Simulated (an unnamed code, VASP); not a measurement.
# W2N in two plane-wave programs

One calculation is typed for both programs; each brings its own data sets. How far apart do they land? The cell is taken from a series of runs on this material, whose earlier steps may have relaxed, scaled, displaced or heated it; both programs get it as it stands.

Method: plane waves, with VASP 6.6.1 beside it; PBE, in the unnamed code.

### Step 1. Set-up

The cell holds 3 atoms: 1 N and 2 W. Its edges and angles: a = 2.919 Å, b = 2.919 Å, c = 29.624 Å, α = 90.0°, β = 90.0°, γ = 120.0°. Vacuum lies along c.

As a file:

```cif
data_structure
_symmetry_space_group_name_H-M 'P 1'
_symmetry_Int_Tables_number 1
_cell_length_a 2.9187
_cell_length_b 2.9187
_cell_length_c 29.6237
_cell_angle_alpha 90.000
_cell_angle_beta 90.000
_cell_angle_gamma 120.000
_cell_volume 218.54
loop_
_atom_site_label
_atom_site_type_symbol
_atom_site_fract_x
_atom_site_fract_y
_atom_site_fract_z
_atom_site_occupancy
N1 N 0.00000 0.00000 0.33757 1
W2 W 0.33333 0.66667 0.38255 1
W3 W 0.66667 0.33333 0.29258 1
```

### Step 2. VASP: zone-centre phonons, PBE

Second derivatives magnify differences that forces hide, and they need a tight electronic threshold.

Lines of VASP's logs that name or quote its potential files are left out.

Input file INCAR:

```
SYSTEM = W2N
PREC = Accurate
ENCUT = 600
EDIFF = 1E-08
NELM = 120
ISMEAR = 1
SIGMA = 0.2
LREAL = .FALSE.
ALGO = Normal
GGA = PE
NBANDS = 14
LASPH = .TRUE.
LORBIT = 11
LWAVE = .FALSE.
LCHARG = .FALSE.
ISIF = 2
IBRION = 8
GGA_COMPAT = .FALSE.
NELMDL = -8
KPAR = 2
```

Input file POSCAR:

```
W2N
1.0
    2.9186573055      0.0000000000      0.0000000000
   -1.4593286527      2.5276313715      0.0000000000
    0.0000000000      0.0000000000     29.6237063742
N W
1 2
Direct
    0.0000000000      0.0000000000      0.3375674831
    0.3333333333      0.6666666667      0.3825521763
    0.6666666667      0.3333333333      0.2925827899
```

Input file KPOINTS:

```
Automatic mesh
0
Gamma
18 18 1
0 0 0
```

PAW data sets: N and W (PBE family, release 64).

The run is started by

```
$ mpirun -np 2 vasp_std
```

Numbers of over 12 decimals in the logs are rounded to 6 here.

The log of the run:

```text
[banner, memory and clock lines left out]
running    2 mpi-ranks, on    1 nodes
 distrk:  each k-point on    1 cores,    2 groups
 distr:  one band on    1 cores,    1 groups

 POSCAR found type information on POSCAR N W
 POSCAR found :  2 types and       3 ions
 LDA part: xc-table for (Slater+PW92), standard interpolation
 POSCAR, INCAR and KPOINTS ok, starting setup
 FFT: planning ... GRIDC
 FFT: planning ... GRID_SOFT
 FFT: planning ... GRID
 WAVECAR not read
 entering main loop
       N       E                     dE             d eps       ncg     rms          rms(c)
DAV:   1     0.127984736100E+03    0.12798E+03   -0.58797E+03  1036   0.953E+02
DAV:   2    -0.168547571613E+02   -0.14484E+03   -0.13802E+03  1864   0.189E+02
DAV:   3    -0.343074349835E+02   -0.17453E+02   -0.16993E+02  1456   0.821E+01
DAV:   4    -0.349807528205E+02   -0.67332E+00   -0.65748E+00  1456   0.183E+01
DAV:   5    -0.350085174207E+02   -0.27765E-01   -0.27785E-01  1526   0.284E+00
DAV:   6    -0.350091155882E+02   -0.59817E-03   -0.59809E-03  1562   0.399E-01
DAV:   7    -0.350091302574E+02   -0.14669E-04   -0.14670E-04  1562   0.466E-02
DAV:   8    -0.350091304437E+02   -0.18632E-06   -0.18620E-06  1570   0.491E-03    0.315E+01
DAV:   9    -0.316814401073E+02    0.33277E+01   -0.17058E+01  1508   0.291E+01    0.119E+01
DAV:  10    -0.313126922947E+02    0.36875E+00   -0.28542E+00  1356   0.131E+01    0.728E+00
DAV:  11    -0.312081647432E+02    0.10453E+00   -0.55785E-01  1454   0.593E+00    0.935E-01
DAV:  12    -0.311985888077E+02    0.95759E-02   -0.51998E-02  1342   0.170E+00    0.614E-01
DAV:  13    -0.311980246446E+02    0.56416E-03   -0.51763E-03  1442   0.502E-01    0.965E-02
DAV:  14    -0.311978688910E+02    0.15575E-03   -0.55885E-04  1354   0.179E-01    0.323E-02
[...]
DAV:  22    -0.311979575643E+02   -0.46622E-05   -0.12970E-07  1150   0.977E-04    0.302E-04
DAV:  23    -0.311979602777E+02   -0.27134E-05   -0.91537E-08  1122   0.109E-03    0.171E-04
DAV:  24    -0.311979616543E+02   -0.13766E-05   -0.37045E-08  1008   0.575E-04    0.342E-04
DAV:  25    -0.311979621585E+02   -0.50420E-06   -0.95488E-09   952   0.355E-04    0.413E-05
DAV:  26    -0.311979623041E+02   -0.14561E-06   -0.14776E-09   742   0.191E-04    0.329E-05
DAV:  27    -0.311979623962E+02   -0.92093E-07   -0.15844E-09   784   0.122E-04    0.767E-05
DAV:  28    -0.311979624181E+02   -0.21881E-07   -0.31617E-10   644   0.724E-05    0.109E-05
DAV:  29    -0.311979624251E+02   -0.70190E-08   -0.58659E-11   590   0.357E-05
   1 F= -.31197962E+02 E0= -.31198534E+02  d E =0.171402E-02
 Linear response reoptimize wavefunctions to high precision
DAV:   1    -0.311979624292E+02   -0.40800E-08   -0.25883E-11   866   0.241E-05
DAV:   2    -0.311979624292E+02    0.00000E+00    0.17512E-11   602   0.926E-06
 Linear response DOF=           4
 Linear response progress:
  Degree of freedom:   1/  4
       N       E                     dE             d eps       ncg     rms          rms(c)
RMM:   1    -0.222747132684E+00   -0.22275E+00    0.25173E-01  5843   0.325E+00
RMM:   2    -0.226975472268E+00   -0.42283E-02   -0.10114E-02  4149   0.716E-01    0.277E-01
RMM:   3    -0.228107150200E+00   -0.11317E-02   -0.14176E-03  4306   0.214E-01    0.153E-01
RMM:   4    -0.229748572414E+00   -0.16414E-02   -0.59661E-04  3884   0.157E-01    0.254E-02
RMM:   5    -0.229657003790E+00    0.91569E-04   -0.42267E-05  4615   0.427E-02    0.523E-03
RMM:   6    -0.229613236754E+00    0.43767E-04   -0.31883E-06  4688   0.914E-03    0.116E-03
RMM:   7    -0.229599241626E+00    0.13995E-04   -0.13308E-07  4808   0.193E-03    0.588E-04
RMM:   8    -0.229598661140E+00    0.58049E-06   -0.21350E-07  4877   0.583E-04    0.121E-04
RMM:   9    -0.229598847543E+00   -0.18640E-06   -0.86052E-10  4985   0.190E-04    0.491E-05
RMM:  10    -0.229598786300E+00    0.61243E-07   -0.45615E-08  4893   0.629E-05    0.158E-05
RMM:  11    -0.229598754776E+00    0.31524E-07   -0.16330E-08  4731   0.293E-05    0.586E-06
RMM:  12    -0.229598817992E+00   -0.63216E-07   -0.22285E-08  4849   0.131E-05    0.117E-06
RMM:  13    -0.229598823028E+00   -0.50355E-08   -0.26519E-09  4865   0.457E-06    0.712E-07
 first order change of Fermi-energy   0.25352E-03
 force on displaced ion       1 direction 1 :  -1.941   0.000   0.000
 Linear response progress:
  Degree of freedom:   2/  4
       N       E                     dE             d eps       ncg     rms          rms(c)
RMM:   1    -0.263751196564E+00   -0.26375E+00    0.31299E-01  2255   0.334E+00
RMM:   2    -0.267120090826E+00   -0.33689E-02   -0.89488E-03  1704   0.696E-01    0.626E-01
RMM:   3    -0.268074625713E+00   -0.95453E-03   -0.14964E-03  1742   0.234E-01    0.410E-01
RMM:   4    -0.278385188959E+00   -0.10311E-01   -0.82008E-03  2151   0.354E-01    0.452E-01
RMM:   5    -0.269547102100E+00    0.88381E-02   -0.56666E-03  2039   0.323E-01    0.269E-02
RMM:   6    -0.269262443451E+00    0.28466E-03   -0.15782E-04  1768   0.646E-02    0.861E-03
RMM:   7    -0.269245117542E+00    0.17326E-04   -0.17683E-06  1879   0.142E-02    0.279E-03
RMM:   8    -0.269218392728E+00    0.26725E-04    0.26225E-06  1898   0.393E-03    0.146E-03
RMM:   9    -0.269218916337E+00   -0.52361E-06   -0.19706E-07  1961   0.127E-03    0.223E-04
RMM:  10    -0.269218478205E+00    0.43813E-06    0.26455E-07  2013   0.419E-04    0.773E-05
RMM:  11    -0.269218856408E+00   -0.37820E-06    0.54980E-08  1847   0.178E-04    0.293E-05
RMM:  12    -0.269218821112E+00    0.35296E-07    0.23811E-08  1891   0.960E-05    0.212E-05
RMM:  13    -0.269218796314E+00    0.24799E-07   -0.47793E-08  1859   0.968E-05    0.142E-05
RMM:  14    -0.269218853821E+00   -0.57507E-07    0.42433E-08  1863   0.607E-05    0.619E-06
RMM:  15    -0.269218805257E+00    0.48564E-07    0.49717E-08  1856   0.329E-05    0.395E-06
RMM:  16    -0.269218817372E+00   -0.12116E-07   -0.66319E-09  1829   0.225E-05    0.187E-06
RMM:  17    -0.269218817547E+00   -0.17461E-09   -0.18202E-09  1682   0.205E-05    0.147E-06
 first order change of Fermi-energy   0.10767E-03
 force on displaced ion       1 direction 3 :  -0.000   0.000 -19.624
 Linear response progress:
  Degree of freedom:   3/  4
       N       E                     dE             d eps       ncg     rms          rms(c)
RMM:   1    -0.110695557674E+00   -0.11070E+00   -0.99291E-02  7879   0.200E+00
RMM:   2    -0.108324323328E+00    0.23712E-02   -0.51095E-03  7074   0.446E-01    0.206E-01
RMM:   3    -0.107459220688E+00    0.86510E-03   -0.79178E-04  7702   0.134E-01    0.123E-01
RMM:   4    -0.106943175657E+00    0.51605E-03   -0.56947E-04  7376   0.143E-01    0.166E-02
RMM:   5    -0.106973792715E+00   -0.30617E-04   -0.46460E-05  8546   0.250E-02    0.154E-02
RMM:   6    -0.106968527416E+00    0.52653E-05   -0.80897E-06  8013   0.129E-02    0.379E-03
RMM:   7    -0.106972099598E+00   -0.35722E-05   -0.53976E-07  8350   0.404E-03    0.933E-04
RMM:   8    -0.106971193783E+00    0.90582E-06    0.73317E-08  9092   0.129E-03    0.284E-04
RMM:   9    -0.106970733368E+00    0.46041E-06   -0.27962E-08  8780   0.370E-04    0.930E-05
RMM:  10    -0.106970502974E+00    0.23039E-06    0.62869E-08  9095   0.149E-04    0.208E-05
RMM:  11    -0.106970507892E+00   -0.49174E-08    0.51169E-08  8998   0.469E-05    0.711E-06
 first order change of Fermi-energy   0.17017E-03
 force on displaced ion       2 direction 1 :  -2.539   0.001   0.002
 Linear response progress:
  Degree of freedom:   4/  4
       N       E                     dE             d eps       ncg     rms          rms(c)
RMM:   1    -0.157716009213E+00   -0.15772E+00   -0.10055E-01  1741   0.199E+00
RMM:   2    -0.154247280300E+00    0.34687E-02   -0.62386E-03  1613   0.496E-01    0.522E-01
RMM:   3    -0.154219717121E+00    0.27563E-04   -0.47048E-04  1823   0.117E-01    0.312E-01
RMM:   4    -0.155909146426E+00   -0.16894E-02   -0.17343E-03  2033   0.193E-01    0.207E-01
RMM:   5    -0.154329985662E+00    0.15792E-02   -0.96707E-04  1938   0.138E-01    0.280E-02
RMM:   6    -0.154319894813E+00    0.10091E-04   -0.33660E-05  1823   0.313E-02    0.830E-03
RMM:   7    -0.154287616768E+00    0.32278E-04   -0.47300E-06  1806   0.135E-02    0.228E-03
RMM:   8    -0.154285897624E+00    0.17191E-05   -0.13414E-07  1932   0.338E-03    0.929E-04
RMM:   9    -0.154282976145E+00    0.29215E-05    0.78447E-08  1873   0.118E-03    0.286E-04
RMM:  10    -0.154281327709E+00    0.16484E-05   -0.41925E-07  2001   0.405E-04    0.101E-04
RMM:  11    -0.154280419665E+00    0.90804E-06    0.96209E-08  1785   0.255E-04    0.412E-05
RMM:  12    -0.154280358982E+00    0.60683E-07    0.24477E-08  1916   0.125E-04    0.260E-05
RMM:  13    -0.154280112987E+00    0.24600E-06    0.72955E-08  1849   0.128E-04    0.225E-05
RMM:  14    -0.154280017071E+00    0.95916E-07   -0.42287E-08  1911   0.906E-05    0.643E-06
RMM:  15    -0.154279992720E+00    0.24351E-07    0.11174E-08  1866   0.347E-05    0.341E-06
RMM:  16    -0.154279990852E+00    0.18676E-08   -0.29454E-09  1824   0.234E-05    0.186E-06
 first order change of Fermi-energy  -0.16027E+00
 force on displaced ion       2 direction 3 :  -0.000  -0.000 -12.012
 Linear response finished
```

Hardware: 2 MPI ranks of AMD EPYC 7R43 (Zen 3), shared host.

From OUTCAR (step 2):

```text
ion  position               nearest neighbor table
   1  0.000  0.000  0.338-   2 2.15   3 2.15   2 2.15   3 2.15   3 2.15   2 2.15
   2  0.333  0.667  0.383-   1 2.15   1 2.15   1 2.15   3 3.15   3 3.15   3 3.15
   3  0.667  0.333  0.293-   1 2.15   1 2.15   1 2.15   2 3.15   2 3.15   2 3.15

  LATTYP: Found a hexagonal cell.
 ALAT       =     2.9186573055
 C/A-ratio  =    10.1497720607

 Subroutine GETGRP returns: Found 12 space group operations
 (whereof  6 operations were pure point group operations)

The static configuration has the point symmetry C_3v.
 The point group associated with its full space group is D_3d.

 Found     37 irreducible k-points:

   k-points           NKPTS =     37   k-points in BZ     NKDIM =     37   number of bands    NBANDS=     14

   dimension x,y,z NGX =    24 NGY =   24 NGZ =  240
   dimension x,y,z NGXF=    48 NGYF=   48 NGZF=  480

   ENCUT  =  600.0 eV  44.10 Ry    6.64 a.u.   5.83  5.83 59.17*2*pi/ulx,y,z

   NELECT =      17.0000    total number of electrons

 k-points in reciprocal lattice and weights: Automatic mesh
   0.00000000  0.00000000  0.00000000       0.003
   0.05555556  0.00000000  0.00000000       0.019
   0.11111111  0.00000000  0.00000000       0.019
   0.16666667  0.00000000  0.00000000       0.019
   0.22222222  0.00000000  0.00000000       0.019
   0.27777778  0.00000000  0.00000000       0.019
   0.33333333  0.00000000  0.00000000       0.019
   0.38888889  0.00000000  0.00000000       0.019
   0.44444444  0.00000000  0.00000000       0.019
[...]
0.33333333  0.27777778  0.00000000       0.037
   0.33333333  0.33333333  0.00000000       0.006

 average (electrostatic) potential at core
       1 -73.9413       2 -49.3754       3 -49.3754

  Total       -5.4518798     -5.4518798     -0.2088350     -0.0000000     -0.0000000     -0.0000000
  in kB      -39.9687547    -39.9687547     -1.5310089     -0.0000000     -0.0000000     -0.0000000
  external PRESSURE =     -27.1561728 kB  Pullay stress =       0.0000000 kB

  energy-cutoff  :      600.00
  volume of cell :      218.54
      direct lattice vectors                 reciprocal lattice vectors
     2.918657306  0.000000000  0.000000000     0.342623301  0.197813655  0.000000000
    -1.459328653  2.527631372  0.000000000     0.000000000  0.395627310  0.000000000
     0.000000000  0.000000000 29.623706374     0.000000000  0.000000000  0.033756748

 POSITION                                       TOTAL-FORCE (eV/Angst)
 -----------------------------------------------------------------------------------
      0.00000      0.00000     10.00000        -0.000000      0.000000     -0.000000
     -0.00000      1.68509     11.33261        -0.000000      0.000000     -0.065196
      1.45933      0.84254      8.66739         0.000000      0.000000      0.065196
 -----------------------------------------------------------------------------------
    total drift:                                0.000000     -0.000000     -0.000005

 Eigenvectors and eigenvalues of the dynamical matrix
 ----------------------------------------------------

   1 f  =   18.857698 THz   118.486412 2PiTHz  629.025103 cm-1    77.989138 meV
             X         Y         Z           dx          dy          dz
      0.000000  0.000000 10.000000    -0.000000   -0.000000    0.981462
     -0.000000  1.685088 11.332613    -0.000000   -0.000000   -0.135523
      1.459329  0.842544  8.667387     0.000000    0.000000   -0.135523

   2 f  =    5.929532 THz    37.256349 2PiTHz  197.787899 cm-1    24.522563 meV
             X         Y         Z           dx          dy          dz
      0.000000  0.000000 10.000000    -0.721460   -0.665532   -0.000000
     -0.000000  1.685088 11.332613     0.099381    0.091677   -0.000000
      1.459329  0.842544  8.667387     0.099381    0.091677    0.000000

   3 f  =    5.929532 THz    37.256349 2PiTHz  197.787899 cm-1    24.522563 meV
             X         Y         Z           dx          dy          dz
      0.000000  0.000000 10.000000     0.665532   -0.721460   -0.000000
     -0.000000  1.685088 11.332613    -0.091677    0.099381    0.000000
      1.459329  0.842544  8.667387    -0.091677    0.099381    0.000000

   4 f  =    4.344266 THz    27.295825 2PiTHz  144.909099 cm-1    17.966430 meV
             X         Y         Z           dx          dy          dz
      0.000000  0.000000 10.000000     0.000000    0.000000   -0.000000
     -0.000000  1.685088 11.332613    -0.000000   -0.000000   -0.707107
      1.459329  0.842544  8.667387     0.000000    0.000000    0.707107

   5 f  =    2.337689 THz    14.688130 2PiTHz   77.976897 cm-1     9.667899 meV
             X         Y         Z           dx          dy          dz
      0.000000  0.000000 10.000000    -0.000000   -0.000000    0.000000
     -0.000000  1.685088 11.332613    -0.519740   -0.479448    0.000000
      1.459329  0.842544  8.667387     0.519740    0.479448    0.000000

   6 f  =    2.337689 THz    14.688130 2PiTHz   77.976897 cm-1     9.667899 meV
             X         Y         Z           dx          dy          dz
      0.000000  0.000000 10.000000    -0.000000    0.000000   -0.000000
     -0.000000  1.685088 11.332613    -0.479448    0.519740   -0.000000
      1.459329  0.842544  8.667387     0.479448   -0.519740   -0.000000

   7 f/i=    0.001866 THz     0.011723 2PiTHz    0.062235 cm-1     0.007716 meV
             X         Y         Z           dx          dy          dz
      0.000000  0.000000 10.000000    -0.189596   -0.024810    0.000000
     -0.000000  1.685088 11.332613    -0.688192   -0.090056    0.000000
      1.459329  0.842544  8.667387    -0.688192   -0.090056    0.000000

   8 f/i=    0.001866 THz     0.011723 2PiTHz    0.062235 cm-1     0.007716 meV
             X         Y         Z           dx          dy          dz
      0.000000  0.000000 10.000000     0.024810   -0.189596   -0.000000
     -0.000000  1.685088 11.332613     0.090056   -0.688192   -0.000000
      1.459329  0.842544  8.667387     0.090056   -0.688192   -0.000000

   9 f/i=    0.002624 THz     0.016487 2PiTHz    0.087526 cm-1     0.010852 meV
             X         Y         Z           dx          dy          dz
      0.000000  0.000000 10.000000    -0.000000    0.000000   -0.191658
     -0.000000  1.685088 11.332613    -0.000000    0.000000   -0.693998
      1.459329  0.842544  8.667387    -0.000000    0.000000   -0.693998

 ELASTIC MODULI CONTR FROM IONIC RELAXATION (kBar)
 Direction    XX          YY          ZZ          XY          YZ          ZX
 --------------------------------------------------------------------------------
 XX        -359.5233   -291.4360   -348.6300     -0.0000     18.9995      0.0000
 YY        -291.4360   -359.5233   -348.6300     -0.0000    -18.9995     -0.0000
 ZZ        -348.6300   -348.6300   -373.4271     -0.0000      0.0000      0.0000
 XY          -0.0000     -0.0000     -0.0000    -34.0437     -0.0000     50.3094
 YZ          18.9995    -18.9995      0.0000     -0.0000    -10.6035     -0.0000
 ZX           0.0000     -0.0000      0.0000     50.3094     -0.0000    -74.3469
 --------------------------------------------------------------------------------
```

This run has no spin polarisation, so a moment on W, if there is one, isn't seen. Its electron count is odd, so without a moment it is a metal by construction. The data set W keeps the semicore shell frozen, which is cheaper and a little less accurate.

(Part 1 of 2 ends here.)

[Lines on the potential files, build, host, timing and source positions are cut from VASP's logs without a mark.]

[Logs are printed without paths, hosts, clocks, repeated set-up lines and the standing remarks that a program may print on its own settings, such as how far it seeks lower states.]

[Hosts, paths, dates, database ids (printed as entryN), source tags and the programs' standing remarks are cut or masked in the printed files.]

[VASP runs that did not converge can be left out without a line of their own.]
